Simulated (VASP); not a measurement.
OSZICAR of a VASP run on CsI (CsCl type):

### OSZICAR
```
       N       E                     dE             d eps       ncg     rms          rms(c)
DAV:   1     0.647538496899E+02    0.64754E+02   -0.46884E+03  2520   0.306E+02
DAV:   2    -0.255363258938E+01   -0.67307E+02   -0.62444E+02  3092   0.768E+01
DAV:   3    -0.628336469382E+01   -0.37297E+01   -0.36915E+01  3124   0.178E+01
DAV:   4    -0.631827462232E+01   -0.34910E-01   -0.34899E-01  3008   0.182E+00
DAV:   5    -0.631886936014E+01   -0.59474E-03   -0.59473E-03  3056   0.233E-01    0.171E+00
DAV:   6    -0.621404267800E+01    0.10483E+00   -0.10044E-02  2936   0.620E-01    0.116E+00
DAV:   7    -0.618807108968E+01    0.25972E-01   -0.14973E-02  3024   0.544E-01    0.477E-01
DAV:   8    -0.618740581739E+01    0.66527E-03   -0.44641E-03  2832   0.182E-01    0.724E-02
DAV:   9    -0.618735842828E+01    0.47389E-04   -0.17220E-04  3080   0.409E-02    0.588E-02
DAV:  10    -0.618736580479E+01   -0.73765E-05   -0.36379E-05  2848   0.166E-02    0.185E-02
DAV:  11    -0.618735937576E+01    0.64290E-05   -0.87805E-06  2768   0.108E-02    0.736E-03
DAV:  12    -0.618735892843E+01    0.44733E-06   -0.10601E-06  2832   0.333E-03    0.314E-03
DAV:  13    -0.618735895180E+01   -0.23367E-07   -0.85568E-08  3052   0.774E-04
   1 F= -.61873590E+01 E0= -.61873590E+01  d E =-.930070E-18
 imaginary and real dielectric function
```

Which electronic solver shows in the log?

It is blocked Davidson (ALGO = Normal, or the opening steps of other solvers). The INCAR had ALGO = Normal.

Can the final energy be trusted as converged?

The calculation finished and met its thresholds. It stopped with EDIFF = 1E-7, NELM = 100 (LDA (Ceperley-Alder, Perdew-Zunger), plane waves, VASP's LDA PAW potentials (set 64)).

The compound is CsI in the CsCl type structure. It was relaxed first, which changed the volume by -10 %.
